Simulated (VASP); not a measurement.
Given:

```
CeO2
1.0
   -0.00683     2.73182     2.73182
    2.73182    -0.00683     2.73182
    2.72499     2.72499     0.00000
Ce O
1 2
Direct
  0.00000   0.00000   0.00000
  0.25000   0.25000   0.25000
  0.75000   0.75000   0.75000
```

The numbers are results of PBE GGA, VASP's PBE PAW potentials (set 64) (plane waves; VASP), not measurements. Numerical set-up: 600 eV cut-off, 6×6×6 Γ-centred mesh, Gaussian smearing of 0.050 eV, potentials Ce O.

**Question.** Predict the energy per atom (σ→0).

**Answer.** 
energy per atom (σ→0): -8745 meV/atom

The compound is CeO2 in the fluorite structure. This cell was strained or had an atom moved on purpose. The run is not spin-polarised, so no magnetic state was tried.
